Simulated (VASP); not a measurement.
# SrIr2 with r2SCAN: from relaxation to properties, part 3 of 6

Wanted: the relaxed cell of SrIr2 and its properties. The start is a computed cell from the Materials Project.

VASP 6.6.1; r2SCAN; plane waves and PAW (Sr_sv, Ir).

So far. Step 2 (Full relaxation (r2SCAN)): It ends with forces that vanish by symmetry and a pressure of 0.03 GPa. Step 3 (Density, ELF and potential (r2SCAN)): In this run the pressure is 0.01 GPa, small enough to go on.

## Step 4: Bands along the symmetry lines (r2SCAN)

The mesh alone shows little of the dispersion and can miss band extrema, so KPOINTS_OPT adds a path through the symmetry points after the self-consistent cycle.

The input, INCAR:

```
SYSTEM = SrIr2
PREC = Accurate
ENCUT = 400
EDIFF = 1E-06
NELM = 100
ISMEAR = 1
SIGMA = 0.2
LREAL = .FALSE.
ALGO = Normal
METAGGA = R2SCAN
LASPH = .TRUE.
NBANDS = 44
LORBIT = 11
LWAVE = .FALSE.
LCHARG = .FALSE.
KPAR = 4
```

The input, POSCAR:

```
SrIr2
1.0
    0.0000000000      3.8544980170      3.8544980170
    3.8544980170      0.0000000000      3.8544980170
    3.8544980170      3.8544980170      0.0000000000
Sr Ir
2 4
Direct
    0.2500000000      0.2500000000      0.2500000000
    0.0000000000      0.0000000000      0.0000000000
    0.6250000000      0.1250000000      0.6250000000
    0.6250000000      0.6250000000      0.1250000000
    0.1250000000      0.6250000000      0.6250000000
    0.6250000000      0.6250000000      0.6250000000
```

The input, KPOINTS:

```
Automatic mesh
0
Gamma
6 6 6
0 0 0
```

The input, KPOINTS_OPT:

```
Line mode
16
Line-mode
Reciprocal
  0.00000000   0.00000000   0.00000000 GAMMA
  0.50000000   0.00000000   0.50000000 X

  0.50000000   0.00000000   0.50000000 X
  0.50000000   0.25000000   0.75000000 W

  0.50000000   0.25000000   0.75000000 W
  0.37500000   0.37500000   0.75000000 K

  0.37500000   0.37500000   0.75000000 K
  0.00000000   0.00000000   0.00000000 GAMMA

  0.00000000   0.00000000   0.00000000 GAMMA
  0.50000000   0.50000000   0.50000000 L

  0.50000000   0.50000000   0.50000000 L
  0.62500000   0.25000000   0.62500000 U

  0.62500000   0.25000000   0.62500000 U
  0.50000000   0.25000000   0.75000000 W

  0.50000000   0.25000000   0.75000000 W
  0.50000000   0.50000000   0.50000000 L

  0.50000000   0.50000000   0.50000000 L
  0.37500000   0.37500000   0.75000000 K

  0.62500000   0.25000000   0.62500000 U
  0.50000000   0.00000000   0.50000000 X
```

PAW data sets: Sr_sv and Ir (PBE family, release 64).

Command:

```
> mpirun -np 4 vasp_std
```

The program printed:

```text
[banner, memory and clock lines left out]
running    4 mpi-ranks, on    1 nodes
 distrk:  each k-point on    1 cores,    4 groups
 distr:  one band on    1 cores,    1 groups

 POSCAR found type information on POSCAR SrIr
 POSCAR found :  2 types and       6 ions
 [... a notice as in an earlier step ...]

 LDA part: xc-table for (None), standard interpolation
 POSCAR, INCAR and KPOINTS ok, starting setup
 FFT: planning ... GRIDC
 FFT: planning ... GRID_SOFT
 FFT: planning ... GRID
 WAVECAR not read
 entering main loop
       N       E                     dE             d eps       ncg     rms          rms(c)
DAV:   1     0.232755811346E+03    0.23276E+03   -0.22000E+04  1408   0.104E+03
DAV:   2    -0.229794229406E+03   -0.46255E+03   -0.43002E+03  1432   0.337E+02
DAV:   3    -0.259076545240E+03   -0.29282E+02   -0.28116E+02  1984   0.821E+01
DAV:   4    -0.261282234732E+03   -0.22057E+01   -0.21638E+01  2464   0.160E+01
DAV:   5    -0.261299182070E+03   -0.16947E-01   -0.16942E-01  1808   0.139E+00    0.538E+01
DAV:   6    -0.242662890043E+03    0.18636E+02   -0.29359E+01  2168   0.332E+01    0.118E+01
DAV:   7    -0.241732797091E+03    0.93009E+00   -0.42585E+00  2012   0.131E+01    0.983E+00
DAV:   8    -0.241746324682E+03   -0.13528E-01   -0.55857E-01  1988   0.350E+00    0.556E+00
DAV:   9    -0.241716827429E+03    0.29497E-01   -0.11187E-01  1816   0.229E+00    0.158E+00
DAV:  10    -0.241716254428E+03    0.57300E-03   -0.20123E-02  2088   0.922E-01    0.218E-01
DAV:  11    -0.241716357110E+03   -0.10268E-03   -0.20096E-03  1788   0.254E-01    0.129E-01
DAV:  12    -0.241716425346E+03   -0.68236E-04   -0.13943E-04  1960   0.686E-02    0.263E-02
DAV:  13    -0.241716427317E+03   -0.19708E-05   -0.10390E-05  1924   0.161E-02    0.721E-03
DAV:  14    -0.241716427282E+03    0.34783E-07   -0.81367E-07  1112   0.491E-03
   1 F= -.24171643E+03 E0= -.24171397E+03  d E =-.737302E-02
 Start KPOINTS_OPT (optional k-point list driver)
k-point batch [1-16\160]
       N       E                     dE             ncg
DAV:   1     0.608026873105E+04   -0.48744E+04     1408
DAV:   2    -0.143735287239E+04   -0.75176E+04     1416
DAV:   3    -0.187496249886E+04   -0.43761E+03     1944
DAV:   4    -0.189476593785E+04   -0.19803E+02     2320
DAV:   5    -0.189504896239E+04   -0.28302E+00     1924
DAV:   6    -0.189505474299E+04   -0.57806E-02     2056
DAV:   7    -0.189505498322E+04   -0.24023E-03     2132
DAV:   8    -0.189505498974E+04   -0.65183E-05     1736
DAV:   9    -0.189505499006E+04   -0.32724E-06     1160
[...]
k-point batch [145-160\160]
       N       E                     dE             ncg
DAV:   1     0.620129588441E+04   -0.14606E+05     1408
DAV:   2    -0.154667112438E+04   -0.77480E+04     1428
DAV:   3    -0.198892823458E+04   -0.44226E+03     1984
DAV:   4    -0.201040821498E+04   -0.21480E+02     2328
DAV:   5    -0.201057280217E+04   -0.16459E+00     1828
DAV:   6    -0.201057693243E+04   -0.41303E-02     1984
DAV:   7    -0.201057707543E+04   -0.14301E-03     2144
DAV:   8    -0.201057707788E+04   -0.24444E-05     1568
DAV:   9    -0.201057707802E+04   -0.14267E-06     1200
```

Wall time 5 min (4 MPI ranks of Intel Xeon Platinum 8259CL at 2.50GHz (Skylake/Cascade Lake), shared host); peak memory 1 GiB; 16 min of CPU time.

From OUTCAR (step 4):

```text
 Found     16 irreducible k-points:

   k-points           NKPTS =     16   k-points in BZ     NKDIM =     16   number of bands    NBANDS=     44

   NELECT =      56.0000    total number of electrons

 E-fermi :   5.9218

 k-point     1 :       0.0000    0.0000    0.0000
  band No.  band energies     occupation
    ...
     22       5.6024      2.04641
     23       5.6024      2.04641
     24       5.6024      2.04641
     25       5.7245      2.04725
     26       5.7245      2.04725
     27       6.9396     -0.00000
     28       6.9396     -0.00000
     29       7.2050     -0.00000
     30       7.3819     -0.00000
     31       7.3819     -0.00000
    ...

 k-point     2 :       0.1667    0.0000    0.0000
  band No.  band energies     occupation
    ...
     22       5.2402      2.00002
     23       5.2402      2.00002
     24       5.5758      2.03452
     25       5.6568      2.06824
     26       5.6568      2.06824
     27       6.1049     -0.02811
     28       6.5773     -0.00004
     29       6.5773     -0.00004
     30       7.3764     -0.00000
     31       7.6349     -0.00000
    ...

  Total        0.0055985      0.0055985      0.0055985      0.0000000     -0.0000000      0.0000000
  in kB        0.0783156      0.0783156      0.0783156      0.0000000     -0.0000000      0.0000000
  external PRESSURE =       0.0783156 kB  Pullay stress =       0.0000000 kB

 POSITION                                       TOTAL-FORCE (eV/Angst)
 -----------------------------------------------------------------------------------
      1.92725      1.92725      1.92725        -0.000000      0.000000     -0.000000
      0.00000      0.00000      0.00000         0.000000     -0.000000      0.000000
      2.89087      4.81812      2.89087         0.000000     -0.000000     -0.000000
      2.89087      2.89087      4.81812         0.000000     -0.000000     -0.000000
      4.81812      2.89087      2.89087         0.000000     -0.000000      0.000000
      4.81812      4.81812      4.81812         0.000000     -0.000000      0.000000
 -----------------------------------------------------------------------------------
    total drift:                                0.000000      0.000000      0.000000

  FREE ENERGIE OF THE ION-ELECTRON SYSTEM (eV)
  ---------------------------------------------------
  free  energy   TOTEN  =      -241.7164272823 eV

  energy  without entropy=     -241.7090542598  energy(sigma->0) =     -241.71396961

 total charge
# of ion       s       p       d       tot
------------------------------------------
    1        2.033   5.878   0.312   8.223
    2        2.033   5.878   0.312   8.223
    3        0.740   0.485   7.027   8.252
    4        0.740   0.485   7.027   8.252
    5        0.740   0.485   7.027   8.252
    6        0.740   0.485   7.027   8.252
--------------------------------------------------
tot          7.026  13.696  28.732  49.455

[... 8 parts as in an earlier step ...]

[... 5 further parts left out ...]
```

Spin-orbit coupling is off here; with elements this heavy it splits and shifts levels by tenths of an eV or more.

Numbers from this step:

* bands: 44
* pressure: 0.007832 GPa

Electronic bands along the path, in eV, zero at the Fermi level; # counts the bands kept:

```
          point    #17    #18    #19    #20    #21    #22   #23   #24
              Γ  -0.20  -0.20   1.02   1.02   1.28   1.46  1.46  1.46
0.53 of the way  -0.84  -0.84  -0.27   0.26   0.26   0.50  1.31  2.32
              X  -1.69  -1.69  -0.33  -0.33  -0.16  -0.16  2.09  2.09
0.53 of the way  -1.30  -1.30  -0.56  -0.56   0.09   0.09  1.91  1.91
              W  -0.90  -0.90  -0.83  -0.83   0.33   0.33  1.68  1.68
0.47 of the way  -1.10  -1.00  -0.81  -0.65   0.13   0.39  1.48  2.11
              K  -1.40  -1.18  -0.72  -0.60   0.00   0.35  1.40  2.52
0.53 of the way  -0.52  -0.45  -0.29   0.33   0.62   0.96  1.36  2.40
              Γ  -0.20  -0.20   1.02   1.02   1.28   1.46  1.46  1.46
0.53 of the way  -0.38  -0.32  -0.32   0.24   0.24   1.59  2.22  2.22
              L  -0.46  -0.46  -0.42   0.02   0.02   2.01  2.40  2.75
0.47 of the way  -0.73  -0.58  -0.51  -0.25   0.02   1.33  1.41  2.77
              U  -1.40  -1.18  -0.72  -0.60   0.00   0.35  1.40  2.52
0.47 of the way  -1.14  -1.02  -0.79  -0.64   0.11   0.38  1.46  2.19
              W  -0.90  -0.90  -0.83  -0.83   0.33   0.33  1.68  1.68
0.47 of the way  -0.95  -0.63  -0.60  -0.50   0.04   0.94  1.46  2.45
              L  -0.46  -0.46  -0.42   0.02   0.02   2.01  2.40  2.75
0.47 of the way  -0.73  -0.58  -0.51  -0.25   0.02   1.33  1.41  2.77
              K  -1.40  -1.18  -0.72  -0.60   0.00   0.35  1.40  2.52
      jump to U  -1.40  -1.18  -0.72  -0.60   0.00   0.35  1.40  2.52
0.53 of the way  -1.61  -1.52  -0.47  -0.41  -0.12   0.02  1.88  2.19
              X  -1.69  -1.69  -0.33  -0.33  -0.16  -0.16  2.09  2.09
```

Of the projections kept (Sr, Ir), the largest for each band there; the rest of the weight can lie on other orbitals:

```
point      #17      #18      #19      #20      #21      #22      #23      #24
    Γ  Ir 0.98  Ir 0.98  Sr 0.51  Sr 0.51  Ir 0.99  Ir 0.68  Ir 0.68  Ir 0.68
    X  Ir 0.94  Ir 0.94  Ir 0.99  Ir 0.99  Ir 0.99  Ir 0.99  Ir 0.72  Ir 0.72
    W  Ir 0.98  Ir 0.98  Ir 0.95  Ir 0.95  Ir 1.00  Ir 1.00  Ir 0.93  Ir 0.93
    K  Ir 0.97  Ir 0.95  Ir 0.98  Ir 0.97  Ir 1.00  Ir 1.00  Ir 0.95  Ir 0.73
    Γ  Ir 0.98  Ir 0.98  Sr 0.51  Sr 0.51  Ir 0.99  Ir 0.68  Ir 0.68  Ir 0.68
    L  Ir 0.99  Ir 0.99  Ir 1.00  Ir 1.00  Ir 1.00  Ir 0.88  Ir 1.00  Ir 0.62
```

There is no gap at this level.

## Step 5: Total and projected DOS (r2SCAN)

A density of states needs more k-points than a total energy; ISMEAR = -5 takes tetrahedra, and LORBIT projects the states on the PAW spheres. The mesh is finer than in the run before.

Changes to INCAR since step 4:

```diff
@@ -5,3 +5,3 @@
 NELM = 100
-ISMEAR = 1
+ISMEAR = -5
 SIGMA = 0.2
@@ -16 +16,2 @@
 KPAR = 4
+NEDOS = 2001
```

POSCAR is that of step 4.

The input, KPOINTS:

```
Automatic mesh
0
Gamma
9 9 9
0 0 0
```

Command:

```
> mpirun -np 4 vasp_std
```

The program printed:

```text
[... set-up lines as in an earlier step ...]
 entering main loop
       N       E                     dE             d eps       ncg     rms          rms(c)
DAV:   1     0.232099855883E+03    0.23210E+03   -0.22062E+04  3080   0.104E+03
DAV:   2    -0.229855102522E+03   -0.46195E+03   -0.43018E+03  3104   0.336E+02
DAV:   3    -0.259040485011E+03   -0.29185E+02   -0.27949E+02  4344   0.815E+01
DAV:   4    -0.261269716241E+03   -0.22292E+01   -0.21884E+01  5360   0.164E+01
DAV:   5    -0.261288136139E+03   -0.18420E-01   -0.18411E-01  3988   0.147E+00    0.538E+01
DAV:   6    -0.242670372465E+03    0.18618E+02   -0.30772E+01  4832   0.333E+01    0.118E+01
DAV:   7    -0.241720209533E+03    0.95016E+00   -0.42408E+00  4436   0.131E+01    0.983E+00
DAV:   8    -0.241730980088E+03   -0.10771E-01   -0.54045E-01  4320   0.335E+00    0.561E+00
DAV:   9    -0.241704757932E+03    0.26222E-01   -0.10345E-01  4068   0.220E+00    0.161E+00
DAV:  10    -0.241703737286E+03    0.10206E-02   -0.22638E-02  4484   0.998E-01    0.210E-01
DAV:  11    -0.241703729059E+03    0.82267E-05   -0.27071E-03  3864   0.304E-01    0.133E-01
DAV:  12    -0.241703764484E+03   -0.35426E-04   -0.13592E-04  4440   0.714E-02    0.243E-02
DAV:  13    -0.241703774516E+03   -0.10031E-04   -0.17138E-05  4108   0.219E-02    0.593E-03
DAV:  14    -0.241703773486E+03    0.10303E-05   -0.83129E-07  2716   0.496E-03    0.353E-03
DAV:  15    -0.241703773218E+03    0.26774E-06   -0.19446E-07  1932   0.279E-03
   1 F= -.24170377E+03 E0= -.24170377E+03  d E =0.000000E+00
 -----------------------------------------------------------------------------
|                                                                             |
|           W    W    AA    RRRRR   N    N  II  N    N   GGGG   !!!           |
|           W    W   A  A   R    R  NN   N  II  NN   N  G    G  !!!           |
|           W    W  A    A  R    R  N N  N  II  N N  N  G       !!!           |
|           W WW W  AAAAAA  RRRRR   N  N N  II  N  N N  G  GGG   !            |
|           WW  WW  A    A  R   R   N   NN  II  N   NN  G    G                |
|           W    W  A    A  R    R  N    N  II  N    N   GGGG   !!!           |
|                                                                             |
|     Tetrahedron method does not include variations of the Fermi             |
|     occupations, so forces and stress will be inaccurate. We suggest        |
|     using a different smearing scheme ISMEAR = 1 or 2 for metals in         |
|     relaxations.                                                            |
|                                                                             |
 -----------------------------------------------------------------------------
```

Elapsed: 2.1 min, on 4 MPI ranks; peak memory 1.1 GiB.

Parts of OUTCAR (step 5):

```text
   k-points           NKPTS =     35   k-points in BZ     NKDIM =     35   number of bands    NBANDS=     44

   NELECT =      56.0000    total number of electrons

 E-fermi :   5.9352

 k-point     1 :       0.0000    0.0000    0.0000
  band No.  band energies     occupation
    ...
     22       5.5889      2.00000
     23       5.5889      2.00000
     24       5.5889      2.00000
     25       5.7131      2.00000
     26       5.7131      2.00000
     27       6.9379      0.00000
     28       6.9379      0.00000
     29       7.2091      0.00000
     30       7.3801      0.00000
     31       7.3801      0.00000
    ...

  Total        0.0430011      0.0430011      0.0430011      0.0000000      0.0000000      0.0000000
  in kB        0.6015285      0.6015285      0.6015285      0.0000000      0.0000000      0.0000000
  external PRESSURE =       0.6015285 kB  Pullay stress =       0.0000000 kB

 POSITION                                       TOTAL-FORCE (eV/Angst)
 -----------------------------------------------------------------------------------
      1.92725      1.92725      1.92725         0.000000      0.000000      0.000000
      0.00000      0.00000      0.00000        -0.000000     -0.000000     -0.000000
      2.89087      4.81812      2.89087         0.000000      0.000000      0.000000
      2.89087      2.89087      4.81812         0.000000      0.000000      0.000000
      4.81812      2.89087      2.89087         0.000000      0.000000      0.000000
      4.81812      4.81812      4.81812         0.000000      0.000000      0.000000
 -----------------------------------------------------------------------------------
    total drift:                                0.000000      0.000000      0.000000

  FREE ENERGIE OF THE ION-ELECTRON SYSTEM (eV)
  ---------------------------------------------------
  free  energy   TOTEN  =      -241.7037732178 eV

  energy  without entropy=     -241.7037732178  energy(sigma->0) =     -241.70377322

[... 7 parts as in an earlier step ...]

[... 9 further parts left out ...]
```

The DOS at the Fermi level is high for the number of transition-metal atoms. It is one value on this mesh and may be a narrow spike; if it stands, a magnetic instability is possible, which a run without spin can't show. With tetrahedra the forces and stress of a metal are not exact derivatives of the energy.

Numbers from this step:

```yaml
scf_cycles: 15
irreducible_k_points: 35
free_energy_toten: -241.7038 eV
fermi_energy: 5.935 eV
pressure: 0.06015 GPa
dos_at_the_fermi_level: 10.69 states/eV/cell
```

The density of states has structure finer than the step of the table below, so its rows give means over 0.5 eV, whole bins alone (the curve runs from -12.0 to 2.36 eV). Peaks (eV: height): total -3.67: 10.0, -3.37: 11.4, -3.00: 12.5, -0.51: 13.9; Ir d -3.37: 8.76, -3.00: 9.06, -0.51: 12.0, 0.02: 7.99; Ir p -2.62: 0.558, -2.24: 0.683, -1.79: 0.569, 1.38: 1.29; Ir s -6.99: 0.688, -5.18: 0.987, -4.05: 0.69, -2.24: 0.586; Sr d -3.00: 0.227, -1.19: 0.192, -0.58: 0.193, 1.38: 0.369.

States under -12.0 eV and over 2.4 eV are left out. The density of states by energy, zero at the Fermi level; means over each step; values in states/eV/cell:

```
energy (eV)   total     Ir d     Ir p    Ir s     Sr d     Sr p
       -9.0       0        0        0       0        0        0
       -8.5  0.0271  0.00662   1.6e-4  0.0153        0   7.6e-5
       -8.0   0.320   0.0829  0.00715   0.173   2.8e-5  0.00231
       -7.5   0.647    0.185   0.0277   0.326   8.8e-4  0.00808
       -7.0    1.27    0.408   0.0754   0.586  0.00371   0.0200
       -6.5    1.20    0.390   0.0936   0.524  0.00628   0.0189
       -6.0   0.535    0.174   0.0478   0.225  0.00408  0.00800
       -5.5    1.04    0.461   0.0692   0.317   0.0158  0.00910
       -5.0    4.42     2.55    0.184   0.880   0.0588   0.0264
       -4.5    4.56     3.09    0.142   0.480   0.0474   0.0298
       -4.0    6.76     4.62    0.288   0.528   0.0677   0.0725
       -3.5    9.13     6.86    0.302   0.292    0.123   0.0842
       -3.0    8.52     6.14    0.380   0.341    0.142    0.125
       -2.5    7.54     5.24    0.489   0.307    0.146    0.106
       -2.0    7.70     5.32    0.534   0.271    0.161    0.104
       -1.5    6.97     4.85    0.483   0.226    0.167   0.0943
       -1.0    6.91     5.20    0.339   0.203    0.138   0.0769
       -0.5    9.93     8.38    0.321   0.104    0.135   0.0365
        0.0    5.14     4.37    0.267  0.0412   0.0506  0.00799
        0.5    2.21     1.65    0.241  0.0197   0.0466  0.00796
        1.0    2.47     1.44    0.401  0.0370    0.106   0.0218
        1.5    4.13     2.07    0.750  0.0723    0.227   0.0457
        2.0    1.48    0.513    0.309  0.0228    0.130   0.0395
```

The finer mesh and the other smearing move the Fermi level by +0.01 eV from the 6×6×6 run, a small shift, which tests the Fermi level alone. Of the states within 0.3 eV of the Fermi level, the largest shares in the PAW spheres are Ir d 84 % and Ir p 6 %. The rest lies in smaller channels or between the spheres.

(Part 3 of 6 ends here.)

[Lines on the potential files, build, host, timing and source positions are cut from VASP's logs without a mark.]

[Logs are printed without paths, hosts, clocks, repeated set-up lines and the standing remarks that a program may print on its own settings, such as how far it seeks lower states.]

[Hosts, paths, dates, database ids (printed as entryN), source tags and the programs' standing remarks are cut or masked in the printed files.]

[A measured line is paired with the nearest computed mode of its activity, which favours agreement.]

[In band tables of VASP the shares of atoms and orbitals are scaled to a sum of 1 inside the atoms' spheres.]
